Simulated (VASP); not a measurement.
A convergence study with VASP on Sn (diamond): one setting is varied, all else stays as given below, so the limit is that of these other settings.

```xyz
2
Lattice="0.0000 3.2445 3.2445 3.2445 0.0000 3.2445 3.2445 3.2445 0.0000" Properties=species:S:1:pos:R:3 pbc="T T T"
Sn     0.0000     0.0000     0.0000
Sn     1.6222     1.6222     1.6222
```

Calculation: LDA (Ceperley-Alder, Perdew-Zunger), VASP's LDA PAW potentials (set 64) (plane waves; VASP 6.6.1). The tightest run used: 550 eV cut-off, 16×16×16 Γ-centred mesh, tetrahedra with Blöchl corrections, potentials Sn_d.

The settings run are 3×3×3 mesh; 4×4×4 mesh; 5×5×5 mesh; 6×6×6 mesh; 7×7×7 mesh; 8×8×8 mesh; 9×9×9 mesh; 10×10×10 mesh; 11×11×11 mesh; 12×12×12 mesh; 13×13×13 mesh; 14×14×14 mesh; 15×15×15 mesh; 16×16×16 mesh. From which on does the stress (every component) stay within 0.1 GPa of the tightest run?

From 6×6×6 mesh on: it is off by 0.01 there and by no more than 0.1 in any finer run, while 5×5×5 mesh is off by slightly more than 0.1 (0.10 when rounded), so it only just fails.
```csv
setting,E (eV/atom),pressure (GPa),irreducible k-points,difference judged (GPa)
3×3×3 mesh,-4.1662,1.18,4,1.52
4×4×4 mesh,-4.3667,0.06,8,0.41
5×5×5 mesh,-4.4290,-0.24,10,0.10
6×6×6 mesh,-4.4520,-0.34,16,0.01
7×7×7 mesh,-4.4618,-0.36,20,0.01
8×8×8 mesh,-4.4663,-0.36,29,0.02
9×9×9 mesh,-4.4685,-0.36,35,0.02
10×10×10 mesh,-4.4697,-0.36,47,0.01
11×11×11 mesh,-4.4703,-0.36,56,0.01
12×12×12 mesh,-4.4707,-0.35,72,0.01
13×13×13 mesh,-4.4709,-0.35,84,0.01
14×14×14 mesh,-4.4711,-0.35,104,0.00
15×15×15 mesh,-4.4712,-0.35,120,0.00
16×16×16 mesh,-4.4712,-0.35,145,0.00
```

The compound is Sn in the diamond structure, grey tin, stable below 13 °C. The cell was not relaxed at this level.
